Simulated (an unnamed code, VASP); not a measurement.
# Cross-check of CuF between VASP and the unnamed code

Aim: how closely do two programs agree when they are given the same cell, functional and k mesh? The cell is generated by rule, not measured, and may not be a known phase. The cell is taken from a series of runs on this material, whose earlier steps may have relaxed or scaled it; both programs get it as it stands.

Calculated with the unnamed code; plane waves, with VASP 6.6.1 beside it; zone-centre phonons at PBEsol.

The structure was built from a prototype and need not be the compound's stable phase.

## (1) The structure

The structure is orthorhombic, space group Cmcm (No. 63). The conventional cell has a = 2.808 Å, b = 4.879 Å, c = 6.923 Å, α = 90.00°, β = 90.00°, γ = 90.00°. Cu has 2 F at 1.84 Å nearest. Nearest to F lie 2 Cu at 1.84 Å. Farther neighbours and most contacts between anions are not listed.

As a file:

```cif
data_structure
_symmetry_space_group_name_H-M 'Cmcm'
_symmetry_Int_Tables_number 63
_cell_length_a 2.8076
_cell_length_b 4.8791
_cell_length_c 6.9228
_cell_angle_alpha 90.000
_cell_angle_beta 90.000
_cell_angle_gamma 90.000
_cell_volume 94.83
loop_
_atom_site_label
_atom_site_type_symbol
_atom_site_symmetry_multiplicity
_atom_site_Wyckoff_symbol
_atom_site_fract_x
_atom_site_fract_y
_atom_site_fract_z
_atom_site_occupancy
Cu1 Cu 4 a 0.00000 0.00000 0.50000 1
F1 F 4 c 0.00000 0.13086 0.75000 1
```

## (2) VASP: zone-centre phonons, PBEsol

Second derivatives magnify differences that forces hide, and they need a tight electronic threshold.

Lines of VASP's logs that name or quote its potential files are left out.

INCAR

```
SYSTEM = CuF
PREC = Accurate
ENCUT = 600
EDIFF = 1E-08
NELM = 120
ISMEAR = 0
SIGMA = 0.01
LREAL = .FALSE.
ALGO = Normal
GGA = PS
NBANDS = 24
LASPH = .TRUE.
LORBIT = 11
LWAVE = .FALSE.
LCHARG = .FALSE.
ISIF = 2
IBRION = 8
LEPSILON = .TRUE.
GGA_COMPAT = .FALSE.
EFERMI = MIDGAP
KPAR = 2
```

POSCAR

```
CuF
1.0
    1.4038059274     -2.4395381804      0.0000000000
    1.4038059274      2.4395381804      0.0000000000
    0.0000000000      0.0000000000      6.9228464341
Cu F
2 2
Direct
    0.0000000000      0.0000000000      1.0000000000
    0.0000000000      0.0000000000      0.5000000000
    0.8691439331      0.1308560669      0.2500000000
    0.1308560669      0.8691439331      0.7500000000
```

KPOINTS

```
Automatic mesh
0
Gamma
12 12 6
0 0 0
```

Potentials, in the order of the species: Cu and F (PBE family, release 64).

Command:

```sh
$ mpirun -np 2 vasp_std
```

Numbers of over 12 decimals in the logs are rounded to 6 here.

Log:

```text
[banner, memory and clock lines left out]
running    2 mpi-ranks, on    1 nodes
 distrk:  each k-point on    1 cores,    2 groups
 distr:  one band on    1 cores,    1 groups

 POSCAR found type information on POSCAR CuF
 POSCAR found :  2 types and       4 ions
|                                                                             |
|               ----> ADVICE to this user running VASP <----                  |
|                                                                             |
|     You enforced a specific xc type in the INCAR file but a different       |
|     [... a line on the potential file left out ...]
|     I HOPE YOU KNOW WHAT YOU ARE DOING!                                     |
|                                                                             |

 LDA part: xc-table for (Slater+PW92), standard interpolation
 POSCAR, INCAR and KPOINTS ok, starting setup
 FFT: planning ... GRIDC
 FFT: planning ... GRID_SOFT
 FFT: planning ... GRID
 WAVECAR not read
 entering main loop
       N       E                     dE             d eps       ncg     rms          rms(c)
DAV:   1     0.370852851880E+03    0.37085E+03   -0.19809E+04  8552   0.255E+03
DAV:   2     0.286124872926E+02   -0.34224E+03   -0.32190E+03  8480   0.462E+02
DAV:   3    -0.177601399945E+02   -0.46373E+02   -0.45117E+02 10904   0.194E+02
DAV:   4    -0.190189780813E+02   -0.12588E+01   -0.12569E+01  9896   0.328E+01
DAV:   5    -0.190371704236E+02   -0.18192E-01   -0.18191E-01 11072   0.363E+00    0.126E+01
DAV:   6    -0.178686380724E+02    0.11685E+01   -0.24215E+01 11304   0.111E+02    0.905E+00
DAV:   7    -0.162535472382E+02    0.16151E+01   -0.63009E+00 10464   0.834E+01    0.219E+00
DAV:   8    -0.162551646584E+02   -0.16174E-02   -0.57131E-01 12568   0.704E+00    0.104E+00
DAV:   9    -0.162360986705E+02    0.19066E-01   -0.31362E-02 11480   0.315E+00    0.346E-01
DAV:  10    -0.162350671733E+02    0.10315E-02   -0.15100E-02 13152   0.246E+00    0.139E-01
DAV:  11    -0.162348070204E+02    0.26015E-03   -0.96810E-04 13000   0.697E-01    0.439E-02
DAV:  12    -0.162348074524E+02   -0.43198E-06   -0.19367E-04 12880   0.215E-01    0.143E-02
DAV:  13    -0.162348066671E+02    0.78530E-06   -0.15820E-05 12832   0.734E-02    0.429E-03
DAV:  14    -0.162348065104E+02    0.15674E-06   -0.23491E-06 12040   0.324E-02    0.124E-03
DAV:  15    -0.162348064694E+02    0.40942E-07   -0.11558E-07 12360   0.749E-03    0.272E-04
DAV:  16    -0.162348064579E+02    0.11555E-07   -0.83713E-09  5744   0.154E-03    0.155E-04
DAV:  17    -0.162348064544E+02    0.35152E-08   -0.48060E-09  5000   0.139E-03
   1 F= -.16234806E+02 E0= -.16234806E+02  d E =-.454025-130
 Linear response reoptimize wavefunctions to high precision
DAV:   1    -0.162348064548E+02   -0.38744E-09   -0.22432E-09  5600   0.582E-04
DAV:   2    -0.162348064548E+02    0.90949E-12   -0.29074E-10  4968   0.204E-04
 Linear response G [H, r] |phi>, progress :
  Direction:   1
       N       E                     dE             d eps       ncg     rms
RMM:   1    -0.102360706115E+03   -0.10236E+03   -0.11920E+02 11016   0.296E+02
RMM:   2    -0.107280627602E+03   -0.49199E+01   -0.26743E+01 12025   0.571E+01
RMM:   3    -0.108205073793E+03   -0.92445E+00   -0.34950E+00 13569   0.137E+01
RMM:   4    -0.108217721964E+03   -0.12648E-01   -0.80820E-02 13802   0.214E+00
RMM:   5    -0.108218646732E+03   -0.92477E-03   -0.41433E-03 13821   0.418E-01
RMM:   6    -0.108218709655E+03   -0.62923E-04   -0.24456E-04 13958   0.959E-02
RMM:   7    -0.108218715374E+03   -0.57193E-05   -0.25411E-05 13868   0.244E-02
RMM:   8    -0.108218715512E+03   -0.13801E-06   -0.50363E-06 13774   0.752E-03
RMM:   9    -0.108218715788E+03   -0.27575E-06   -0.61211E-06 13354   0.286E-03
RMM:  10    -0.108218715805E+03   -0.17734E-07   -0.59449E-06 12063   0.179E-03
RMM:  11    -0.108218715895E+03   -0.90068E-07   -0.68097E-06  9185   0.152E-03
RMM:  12    -0.108218715886E+03    0.99392E-08   -0.66633E-06  6791   0.150E-03
RMM:  13    -0.108218715911E+03   -0.25920E-07   -0.69116E-06  5789   0.149E-03
RMM:  14    -0.108218715904E+03    0.71380E-08   -0.68365E-06  5582   0.149E-03
 Linear response G [H, r] |phi>, progress :
  Direction:   2
       N       E                     dE             d eps       ncg     rms
RMM:   1    -0.105334313431E+03   -0.10533E+03   -0.17493E+02 11326   0.319E+02
RMM:   2    -0.106604653062E+03   -0.12703E+01   -0.28074E+01 12060   0.642E+01
RMM:   3    -0.108004180788E+03   -0.13995E+01   -0.45559E+00 13435   0.165E+01
RMM:   4    -0.108041693895E+03   -0.37513E-01   -0.11969E-01 13839   0.270E+00
RMM:   5    -0.108042929688E+03   -0.12358E-02   -0.68170E-03 13855   0.547E-01
RMM:   6    -0.108043031031E+03   -0.10134E-03   -0.51031E-04 13991   0.132E-01
RMM:   7    -0.108043040651E+03   -0.96207E-05   -0.48386E-05 13959   0.356E-02
[...]
Linear response DOF=           6
 Linear response progress:
  Degree of freedom:   1/  6
       N       E                     dE             d eps       ncg     rms          rms(c)
RMM:   1    -0.239236603349E+00   -0.23924E+00   -0.15948E-01 16189   0.557E+00
RMM:   2    -0.237730163231E+00    0.15064E-02   -0.91560E-03 16397   0.100E+00    0.150E-01
RMM:   3    -0.237419633939E+00    0.31053E-03   -0.10269E-03 17900   0.248E-01    0.922E-02
[...]
Linear response progress:
  Degree of freedom:   3/  6
       N       E                     dE             d eps       ncg     rms          rms(c)
RMM:   1    -0.257709621331E+00   -0.25771E+00   -0.76214E-01 16555   0.135E+01
RMM:   2    -0.254116985619E+00    0.35926E-02   -0.38880E-02 16435   0.149E+00    0.120E-01
RMM:   3    -0.252372935872E+00    0.17440E-02   -0.53723E-03 18842   0.407E-01    0.783E-02
RMM:   4    -0.252142170937E+00    0.23076E-03   -0.92893E-04 19217   0.125E-01    0.344E-02
RMM:   5    -0.252213514508E+00   -0.71344E-04   -0.11643E-04 19852   0.684E-02    0.799E-03
RMM:   6    -0.252274930737E+00   -0.61416E-04   -0.99387E-05 19340   0.142E-02    0.339E-03
RMM:   7    -0.252300443542E+00   -0.25513E-04    0.11014E-05 19619   0.519E-03    0.688E-04
RMM:   8    -0.252301968255E+00   -0.15247E-05   -0.13147E-05 17514   0.189E-03    0.372E-04
RMM:   9    -0.252300526626E+00    0.14416E-05   -0.30070E-06 17440   0.116E-03    0.140E-04
RMM:  10    -0.252300288315E+00    0.23831E-06   -0.16477E-06 19856   0.550E-04    0.529E-05
RMM:  11    -0.252300177215E+00    0.11110E-06    0.60951E-07 19210   0.138E-04    0.371E-05
RMM:  12    -0.252300368427E+00   -0.19121E-06    0.25971E-07 19505   0.117E-04    0.112E-05
RMM:  13    -0.252300343220E+00    0.25208E-07   -0.60831E-08 17556   0.670E-05    0.245E-06
RMM:  14    -0.252300344102E+00   -0.88254E-09    0.17555E-09 20103   0.489E-05    0.219E-06
 first order change of Fermi-energy  -0.23457E-03
 force on displaced ion       1 direction 3 :   0.000  -6.571 -23.836
 Born effective charge ion    1 direction 3 :   0.000  -0.108   1.650
 Linear response progress:
  Degree of freedom:   4/  6
       N       E                     dE             d eps       ncg     rms          rms(c)
RMM:   1    -0.520741011754E+00   -0.52074E+00    0.73314E-01 31055   0.457E+00
RMM:   2    -0.517628802005E+00    0.31122E-02   -0.46131E-03 18745   0.823E-01    0.105E-01
RMM:   3    -0.518784650283E+00   -0.11558E-02   -0.12870E-03 23391   0.262E-01    0.641E-02
RMM:   4    -0.520314583927E+00   -0.15299E-02   -0.10837E-04 21396   0.751E-02    0.621E-03
RMM:   5    -0.520292973761E+00    0.21610E-04   -0.15048E-05 24008   0.243E-02    0.346E-03
RMM:   6    -0.520205767348E+00    0.87206E-04   -0.11635E-06 21799   0.717E-03    0.853E-04
RMM:   7    -0.520238838508E+00   -0.33071E-04   -0.16256E-07 22753   0.244E-03    0.233E-04
RMM:   8    -0.520238864021E+00   -0.25513E-07   -0.14840E-08 22181   0.853E-04    0.856E-05
RMM:   9    -0.520238497638E+00    0.36638E-06   -0.96519E-09 21718   0.428E-04    0.285E-05
RMM:  10    -0.520238764015E+00   -0.26638E-06   -0.96777E-09 24212   0.191E-04    0.950E-06
RMM:  11    -0.520238885099E+00   -0.12108E-06   -0.89884E-09 24395   0.894E-05    0.369E-06
RMM:  12    -0.520238989460E+00   -0.10436E-06   -0.90249E-09 23426   0.719E-05    0.481E-07
RMM:  13    -0.520238991920E+00   -0.24595E-08   -0.88348E-09 21742   0.654E-05    0.328E-07
 first order change of Fermi-energy  -0.90109E-05
 force on displaced ion       3 direction 1 :  -0.226   0.001   0.000
 Born effective charge ion    3 direction 1 :  -0.809   0.000   0.000
 Linear response progress:
  Degree of freedom:   5/  6
       N       E                     dE             d eps       ncg     rms          rms(c)
RMM:   1    -0.520124678355E+00   -0.52012E+00    0.76535E-01 17269   0.534E+00
RMM:   2    -0.516607827267E+00    0.35169E-02   -0.10275E-02 10810   0.118E+00    0.132E-01
RMM:   3    -0.517752100141E+00   -0.11443E-02   -0.22839E-03 12724   0.410E-01    0.677E-02
RMM:   4    -0.518403533219E+00   -0.65143E-03   -0.16554E-04 11919   0.161E-01    0.437E-02
RMM:   5    -0.519021857209E+00   -0.61832E-03   -0.69718E-05 11224   0.106E-01    0.134E-02
RMM:   6    -0.519237916055E+00   -0.21606E-03   -0.24995E-05 12904   0.468E-02    0.333E-03
RMM:   7    -0.519183860588E+00    0.54055E-04   -0.37632E-06 13520   0.139E-02    0.134E-03
RMM:   8    -0.519183902153E+00   -0.41565E-07   -0.26693E-07 13667   0.277E-03    0.445E-04
RMM:   9    -0.519185083237E+00   -0.11811E-05    0.20800E-07 14202   0.740E-04    0.124E-04
RMM:  10    -0.519184927494E+00    0.15574E-06   -0.16837E-08 12542   0.290E-04    0.337E-05
RMM:  11    -0.519184804750E+00    0.12274E-06    0.40326E-09 14117   0.146E-04    0.137E-05
RMM:  12    -0.519184892776E+00   -0.88026E-07    0.80619E-09 14061   0.617E-05    0.343E-06
RMM:  13    -0.519184924846E+00   -0.32069E-07    0.11730E-09 14117   0.444E-05    0.862E-07
RMM:  14    -0.519184930791E+00   -0.59459E-08    0.57438E-09 12991   0.385E-05    0.229E-07
 first order change of Fermi-energy  -0.31682E+00
 force on displaced ion       3 direction 2 :   0.000  -3.008  -0.000
 Born effective charge ion    3 direction 2 :   0.000  -0.874   0.000
 Linear response progress:
  Degree of freedom:   6/  6
       N       E                     dE             d eps       ncg     rms          rms(c)
RMM:   1    -0.617938570426E+00   -0.61794E+00    0.31958E-01 24692   0.651E+00
RMM:   2    -0.558313526782E+00    0.59625E-01   -0.21565E-02 15069   0.188E+00    0.153E-01
RMM:   3    -0.559854012408E+00   -0.15405E-02   -0.49510E-03 18154   0.573E-01    0.984E-02
RMM:   4    -0.560593977237E+00   -0.73996E-03   -0.31158E-04 16180   0.349E-01    0.504E-02
RMM:   5    -0.560996979752E+00   -0.40300E-03   -0.32185E-06 16753   0.149E-01    0.119E-02
RMM:   6    -0.560846010069E+00    0.15097E-03   -0.30656E-05 18146   0.552E-02    0.674E-03
RMM:   7    -0.560810305582E+00    0.35704E-04   -0.68768E-06 19041   0.147E-02    0.204E-03
RMM:   8    -0.560839619555E+00   -0.29314E-04   -0.73820E-07 18257   0.422E-03    0.904E-04
RMM:   9    -0.560835944872E+00    0.36747E-05    0.60625E-07 18970   0.285E-03    0.404E-04
RMM:  10    -0.560833766560E+00    0.21783E-05   -0.11243E-06 17020   0.106E-03    0.118E-04
RMM:  11    -0.560834810475E+00   -0.10439E-05   -0.37760E-07 19426   0.526E-04    0.289E-05
RMM:  12    -0.560835177357E+00   -0.36688E-06   -0.36714E-07 19480   0.146E-04    0.129E-05
RMM:  13    -0.560835113805E+00    0.63552E-07    0.13701E-08 18037   0.794E-05    0.512E-06
RMM:  14    -0.560835047378E+00    0.66427E-07   -0.42928E-08 19030   0.613E-05    0.106E-06
RMM:  15    -0.560835056822E+00   -0.94439E-08   -0.74421E-08 17778   0.494E-05    0.504E-07
 first order change of Fermi-energy   0.13196E-04
 force on displaced ion       3 direction 3 :   0.000  -0.004 -20.980
 Born effective charge ion    3 direction 3 :   0.000  -0.000  -1.650
 Born effective charges drift removed
 Linear response finished
```

(Part 1 of 3 ends here.)

[Lines on the potential files, build, host, timing and source positions are cut from VASP's logs without a mark.]

[Logs are printed without paths, hosts, clocks, repeated set-up lines and the standing remarks that a program may print on its own settings, such as how far it seeks lower states.]

[Hosts, paths, dates, database ids (printed as entryN), source tags and the programs' standing remarks are cut or masked in the printed files.]
